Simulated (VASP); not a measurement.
# Ba2CdReO6 (Fm-3m) in VASP: single point with r2SCAN

Aim: the single point of Ba2CdReO6 with r2SCAN.

Program: VASP 6.6.1. These are calculated values, not measurements. Logs are shortened: lines on timing, memory, paths and dates and some standing lists are left out, and cuts for length are marked.

## Step 1: The cell of the first run

Symmetry: Fm-3m, No. 225, cubic system. Conventional cell: a = 8.317 Å, b = 8.317 Å, c = 8.317 Å, α = 90.00°, β = 90.00°, γ = 90.00°. Within 3.9 Å of Ba (site symmetry -43m) lie 12 O at 2.94 Å and 4 Re at 3.60 Å and 4 Cd at 3.60 Å. Re (site symmetry m-3m) has 6 O at 2.02 Å within 2.7 Å. O (site symmetry 4mm) has 1 Re at 2.02 Å and 1 Cd at 2.14 Å within 2.7 Å. Within 2.8 Å of Cd (site symmetry m-3m) lie 6 O at 2.14 Å.

## Step 2: Single point, r2SCAN

File POSCAR:

```
Ba2CdReO6
1.0
    0.0000000000      4.1584377100      4.1584377100
    4.1584377100      0.0000000000      4.1584377100
    4.1584377100      4.1584377100      0.0000000000
Ba Re O Cd
2 1 6 1
Direct
    0.2500000000      0.2500000000      0.2500000000
    0.7500000000      0.7500000000      0.7500000000
    0.0000000000      0.0000000000      0.0000000000
    0.7575000000      0.2425000000      0.2425000000
    0.2425000000      0.7575000000      0.2425000000
    0.2425000000      0.7575000000      0.7575000000
    0.7575000000      0.2425000000      0.7575000000
    0.2425000000      0.2425000000      0.7575000000
    0.7575000000      0.7575000000      0.2425000000
    0.5000000000      0.5000000000      0.5000000000
```

File INCAR.step1:

```
ALGO     = Normal         # electronic algorithm
EDIFF    = 1E-4           # SCF threshold, eV
ENCUT    = 520            # plane-wave cutoff, eV
GGA      = PE             # functional
ISMEAR   = -5             # smearing method
LASPH    = True           # aspherical terms in the spheres
LCHARG   = False          # write CHGCAR
LMAXMIX  = 4              # l up to which the mixer works
LREAL    = False          # projectors in reciprocal space
LWAVE    = True           # write WAVECAR
NELM     = 100            # most SCF steps
PREC     = Accurate       # precision mode
SIGMA    = 0.05           # smearing width, eV
```

File INCAR.step2:

```
ALGO     = Normal         # electronic algorithm
EDIFF    = 1E-7           # SCF threshold, eV
ENCUT    = 520            # plane-wave cutoff, eV
ISIF     = 2              # what is computed and relaxed
ISMEAR   = 1              # smearing method
ISTART   = 1            
LASPH    = True           # aspherical terms in the spheres
LCHARG   = False          # write CHGCAR
LMAXMIX  = 4              # l up to which the mixer works
LMIXTAU  = True         
LORBIT   = 11             # projections on sites
LREAL    = False          # projectors in reciprocal space
LWAVE    = False          # write WAVECAR
METAGGA  = R2SCAN         # meta-GGA
NELM     = 100            # most SCF steps
PREC     = Accurate       # precision mode
SIGMA    = 0.05           # smearing width, eV
```

File KPOINTS:

```
k-points
0
Gamma
  5 5 5
```

Potentials or basis: VASP PAW PBE potentials, release 64 (Ba_sv, Re, O, Cd).

The run is started by

```console
$ cat potpaw_PBE.64/Ba_sv/POTCAR potpaw_PBE.64/Re/POTCAR potpaw_PBE.64/O/POTCAR potpaw_PBE.64/Cd/POTCAR > POTCAR
$ cp INCAR.step1 INCAR
$ mpirun -np 1 vasp_std > vasp.out
$ cp INCAR.step2 INCAR
$ mpirun -np 1 vasp_std > vasp.out
```

OUTCAR:

```text
EDIFF = 1E-7
   ENCUT = 520
   ISIF = 2
   ISMEAR = 1
   ISTART = 1
   LASPH = True
   LORBIT = 11
   LREAL = False
   METAGGA = R2SCAN
   NELM = 100
   PREC = Accurate

 ion  position               nearest neighbor table
   1  0.250  0.250  0.250-   4 2.94   7 2.94   9 2.94   5 2.94   6 2.94   9 2.94   6 2.94   7 2.94
                             8 2.94   4 2.94   5 2.94   8 2.94   3 3.60   3 3.60   3 3.60  10 3.60
   2  0.750  0.750  0.750-   6 2.94   7 2.94   9 2.94   4 2.94   5 2.94   9 2.94   4 2.94   7 2.94
                             8 2.94   5 2.94   6 2.94   8 2.94  10 3.60  10 3.60   3 3.60  10 3.60
   3  0.000  0.000  0.000-   4 2.02   5 2.02   6 2.02   7 2.02   8 2.02   9 2.02   2 3.60   2 3.60
                             2 3.60   1 3.60   1 3.60   1 3.60   2 3.60   1 3.60
   4  0.758  0.242  0.242-   3 2.02  10 2.14   1 2.94   2 2.94   2 2.94   1 2.94
   5  0.242  0.758  0.242-   3 2.02  10 2.14   1 2.94   2 2.94   2 2.94   1 2.94
   6  0.242  0.758  0.758-   3 2.02  10 2.14   2 2.94   2 2.94   1 2.94   1 2.94
   7  0.758  0.242  0.758-   3 2.02  10 2.14   2 2.94   2 2.94   1 2.94   1 2.94
   8  0.242  0.242  0.758-   3 2.02  10 2.14   1 2.94   2 2.94   2 2.94   1 2.94
   9  0.758  0.758  0.242-   3 2.02  10 2.14   2 2.94   2 2.94   1 2.94   1 2.94
  10  0.500  0.500  0.500-   4 2.14   5 2.14   6 2.14   7 2.14   8 2.14   9 2.14   1 3.60   1 3.60
                             1 3.60   2 3.60   2 3.60   2 3.60   2 3.60   1 3.60

  LATTYP: Found a face centered cubic cell.
 ALAT       =     8.3168754200

  Lattice vectors:

 A1 = (   0.0000000000,   4.1584377100,   4.1584377100)
 A2 = (   4.1584377100,   0.0000000000,   4.1584377100)
 A3 = (   4.1584377100,   4.1584377100,   0.0000000000)

Analysis of symmetry for initial positions (statically):
=====================================================================
 Subroutine PRICEL returns:
 Original cell was already a primitive cell.

 Routine SETGRP: Setting up the symmetry group for a
 face centered cubic supercell.

 Subroutine GETGRP returns: Found 48 space group operations
 (whereof 48 operations were pure point group operations)
 out of a pool of 48 trial point group operations.

The static configuration has the point symmetry O_h .

Analysis of symmetry for dynamics (positions and initial velocities):
=====================================================================
 Subroutine PRICEL returns:
 Original cell was already a primitive cell.

 Routine SETGRP: Setting up the symmetry group for a
 face centered cubic supercell.

 Subroutine GETGRP returns: Found 48 space group operations
 (whereof 48 operations were pure point group operations)
 out of a pool of 48 trial point group operations.

The dynamic configuration has the point symmetry O_h .

 Subroutine INISYM returns: Found 48 space group operations
 (whereof 48 operations are pure point group operations),
 and found     1 'primitive' translations

----------------------------------------------------------------------------------------

                                     Primitive cell

  volume of cell :     143.8204

  direct lattice vectors                    reciprocal lattice vectors
     0.000000000  4.158437710  4.158437710    -0.120237463  0.120237463  0.120237463
     4.158437710  0.000000000  4.158437710     0.120237463 -0.120237463  0.120237463
     4.158437710  4.158437710  0.000000000     0.120237463  0.120237463 -0.120237463

  length of vectors
     5.880919008  5.880919008  5.880919008     0.208257395  0.208257395  0.208257395

  position of ions in fractional coordinates (direct lattice)
     0.250000000  0.250000000  0.250000000
     0.750000000  0.750000000  0.750000000
     0.000000000  0.000000000  0.000000000
     0.757500000  0.242500000  0.242500000
     0.242500000  0.757500000  0.242500000
     0.242500000  0.757500000  0.757500000
     0.757500000  0.242500000  0.757500000
     0.242500000  0.242500000  0.757500000
     0.757500000  0.757500000  0.242500000
     0.500000000  0.500000000  0.500000000

  ion indices of the primitive-cell ions
   primitive index   ion index
                 1           1
[... 29 lines left out ...]
     0.000000000  0.000000000  0.000000000

 Subroutine IBZKPT returns following result:
 ===========================================

 Found     10 irreducible k-points:

 Following reciprocal coordinates:
            Coordinates               Weight
  0.000000  0.000000  0.000000      1.000000
  0.200000  0.000000  0.000000      8.000000
  0.400000  0.000000  0.000000      8.000000
  0.200000  0.200000  0.000000      6.000000
  0.400000  0.200000  0.000000     24.000000
 -0.400000  0.200000  0.000000     24.000000
 -0.200000  0.200000  0.000000     12.000000
  0.400000  0.400000  0.000000      6.000000
 -0.400000  0.400000  0.000000     12.000000
 -0.400000  0.400000  0.200000     24.000000
   k-points           NKPTS =     10   k-points in BZ     NKDIM =     10   number of bands    NBANDS=     45
   number of dos      NEDOS =    301   number of ions     NIONS =     10
   total plane-waves  NPLWV = 110592
   dimension x,y,z NGX =    48 NGY =   48 NGZ =   48
   dimension x,y,z NGXF=    96 NGYF=   96 NGZF=   96
   ions per type =               2   1   6   1
   NGX,Y,Z   is equivalent  to a cutoff of  13.57, 13.57, 13.57 a.u.
   NGXF,Y,Z  is equivalent  to a cutoff of  27.14, 27.14, 27.14 a.u.
 SYSTEM =  unknown system
   PREC   = accura    normal or accurate (medium, high low for compatibility)
   ISTART =      1    job   : 0-new  1-cont  2-samecut
   ICHARG =      0    charge: 1-file 2-atom 10-const
   ISPIN  =      1    spin polarized calculation?
   LNONCOLLINEAR =      F non collinear calculations
   LSORBIT =      F    spin-orbit coupling
   LASPH  =      T    aspherical Exc in radial PAW
   ENCUT  =  520.0 eV  38.22 Ry    6.18 a.u.  10.93 10.93 10.93*2*pi/ulx,y,z
   NELM   =    100;   NELMIN=  2; NELMDL=  0     # of ELM steps
   EDIFF  = 0.1E-06   stopping-criterion for ELM
   LREAL  =      F    real-space projection
   EDIFFG = 0.1E-05   stopping-criterion for IOM
   NSW    =      0    number of steps for IOM
   IBRION =     -1    ionic relax: 0-MD 1-quasi-New 2-CG
   NFREE  =      0    steps in history (QN), initial steepest desc. (CG)
   ISIF   =      2    stress and relaxation
   ISYM   =      2    0-nonsym 1-usesym 2-fastsym
   POTIM  = 0.5000    time-step for ionic-motion
   TEBEG  =    0.0;   TEEND  =   0.0 temperature during run
   PSTRESS=    0.0 pullay stress
   NELECT =      75.0000    total number of electrons
   NUPDOWN=      -1.0000    fix difference up-down
   EMIN   =  10.00;   EMAX   =-10.00  energy-range for DOS
   EFERMI =   0.00;   METHOD = LEGACY
   ISMEAR =     1;   SIGMA  =   0.05  broadening in eV -4-tet -1-fermi 0-gaus
   EFERMI_NEDOS =   21; number of points for ismear=-14 and -15
   IALGO  =     38    algorithm
   IMIX   =      4    mixing-type and parameters
     AMIX     =   0.40;   BMIX     =  1.00
     AMIX_MAG =   1.60;   BMIX_MAG =  1.00
  volume/ion in A,a.u.               =      14.38        97.05
  Fermi-wavevector in a.u.,A,eV,Ry     =   1.317716  2.490122 23.624811  1.736375
  Thomas-Fermi vector in A             =   2.447737
   LORBIT       =     11    0 simple, 1 ext, 2 COOP (PROOUT), +10 PAW based schemes
   METAGGA = R2SCAN    functional components
   LHFCALC =     F    Hartree Fock is set to
   AEXX    =    0.0000 exact exchange contribution
   IVDW    =     0    specifies the selected vdW correction
   LEPSILON=     F    determine dielectric tensor
   LRPA    =     F    only Hartree local field effects (RPA)
 non-spin polarized calculation
 Methfessel and Paxton  Order N= 1 SIGMA  =   0.05
  energy-cutoff  :      520.00
  volume of cell :      143.82
 maximum number of plane-waves:      3904
 NGX is ok and might be reduce to    48
   NGX = 21   NGY = 21   NGZ = 21

 number of electron      74.9999997 magnetization

 Free energy of the ion-electron system (eV)
  ---------------------------------------------------
  ext. energy  EPLUGINS =         0.00000000
  ---------------------------------------------------
  free energy    TOTEN  =      -182.71446875 eV

  energy without entropy =     -182.70995572  energy(sigma->0) =     -182.71296440

 E-fermi :   3.9991     XC(G=0): -11.5349

 val. band max:        3.9986879321   @ k =   0.4000   0.0000   0.0000
 cond. band min:       4.0102809588   @ k =  -0.4000   0.4000   0.2000
 fundamental gap:      0.0115930267
 Fermi energy:         3.9991017054

 k-point     1 :       0.0000    0.0000    0.0000
  band No.  band energies     occupation
      1     -24.0301      2.00000
      2     -23.8711      2.00000
      3     -16.2342      2.00000
      4     -15.5691      2.00000
      5     -15.5691      2.00000
      6     -15.2731      2.00000
[... 469 lines left out ...]
     44       9.6970      0.00000
     45       9.7722      0.00000

------------------------ aborting loop because EDIFF is reached ----------------------------------------

  FORCE on cell =-STRESS in cart. coord.  units (eV):
  Direction    XX          YY          ZZ          XY          YZ          ZX
  --------------------------------------------------------------------------------------
  -------------------------------------------------------------------------------------
  Total       -1.5423943     -1.5423943     -1.5423943      0.0000000      0.0000000      0.0000000
  in kB      -17.1824618    -17.1824618    -17.1824618      0.0000000      0.0000000      0.0000000
  external PRESSURE =     -17.1824618 kB  Pullay stress =       0.0000000 kB

 VOLUME and BASIS-vectors are now :
 -----------------------------------------------------------------------------
  energy-cutoff  :      520.00
  volume of cell :      143.82
      direct lattice vectors                 reciprocal lattice vectors
     0.000000000  4.158437710  4.158437710    -0.120237463  0.120237463  0.120237463
     4.158437710  0.000000000  4.158437710     0.120237463 -0.120237463  0.120237463
     4.158437710  4.158437710  0.000000000     0.120237463  0.120237463 -0.120237463

 POSITION                                       TOTAL-FORCE (eV/Angst)
 -----------------------------------------------------------------------------------
      2.07922      2.07922      2.07922         0.000000     -0.000000      0.000000
      6.23766      6.23766      6.23766         0.000000     -0.000000      0.000000
      0.00000      0.00000      0.00000         0.000000     -0.000000      0.000000
      2.01684      4.15844      4.15844        -3.515582     -0.000000      0.000000
      4.15844      2.01684      4.15844         0.000000     -3.515582      0.000000
      6.30003      4.15844      4.15844         3.515582     -0.000000      0.000000
      4.15844      6.30003      4.15844         0.000000      3.515582      0.000000
      4.15844      4.15844      2.01684         0.000000     -0.000000     -3.515582
      4.15844      4.15844      6.30003         0.000000     -0.000000      3.515582
      4.15844      4.15844      4.15844         0.000000     -0.000000      0.000000
 -----------------------------------------------------------------------------------
    total drift:                                0.000000      0.000000     -0.000000

  FREE ENERGIE OF THE ION-ELECTRON SYSTEM (eV)
  ---------------------------------------------------
  free  energy   TOTEN  =      -182.7144687462 eV

  energy  without entropy=     -182.7099557203  energy(sigma->0) =     -182.71296440

 total charge

# of ion       s       p       d       tot
------------------------------------------
    1        2.010   5.644   0.238   7.892
    2        2.010   5.644   0.238   7.892
    3        0.544   0.780   4.227   5.551
    4        1.570   3.441   0.000   5.011
    5        1.570   3.441   0.000   5.011
    6        1.570   3.441   0.000   5.011
    7        1.570   3.441   0.000   5.011
    8        1.570   3.441   0.000   5.011
    9        1.570   3.441   0.000   5.011
   10        0.320   0.355   9.740  10.415
--------------------------------------------------
tot         14.304  33.071  14.443  61.818
```

It took 8.4 min on 1 thread of Intel Xeon Platinum 8559C (Emerald Rapids), shared host; peak memory 0.4 GiB.

What came out:

| Item | Value |
| --- | --- |
| Free energy | -182.7145 eV |
| Pressure | -1.7 GPa |
| Largest force | 3.516 eV/Å |
| Band gap on the k mesh | zero (an odd number of electrons rules out a gap without spin polarisation) |
| Valence electrons inside the program's atomic spheres | Ba 7.89; Re 5.55; O 5.01; Cd 10.41 |

Forces in eV/Å, atoms in the order of the input:
```
Ba   0.000  0.000  0.000
Ba   0.000  0.000  0.000
Re   0.000  0.000  0.000
O   -3.516  0.000  0.000
O    0.000 -3.516  0.000
O    3.516  0.000  0.000
O    0.000  3.516  0.000
O    0.000  0.000 -3.516
O    0.000  0.000  3.516
Cd   0.000  0.000  0.000
```

Levels at points of the mesh, in eV from the Fermi level:
| k point | band 34 | band 35 | band 36 | band 37 | band 38 | band 39 | band 40 | band 41 |
| --- | --- | --- | --- | --- | --- | --- | --- | --- |
| (0.00, 0.00, 0.00) | -2.61 | -2.27 | -2.27 | -2.27 | 0.12 | 0.12 | 0.12 | 3.20 |

Caveat: the PAW data sets were made with another functional, which shifts forces and pressure a little; spin-orbit coupling is left out, which moves the levels of the heavy elements; an odd number of electrons without spin polarisation forces a metal; a magnetic or distorted state may lie lower.
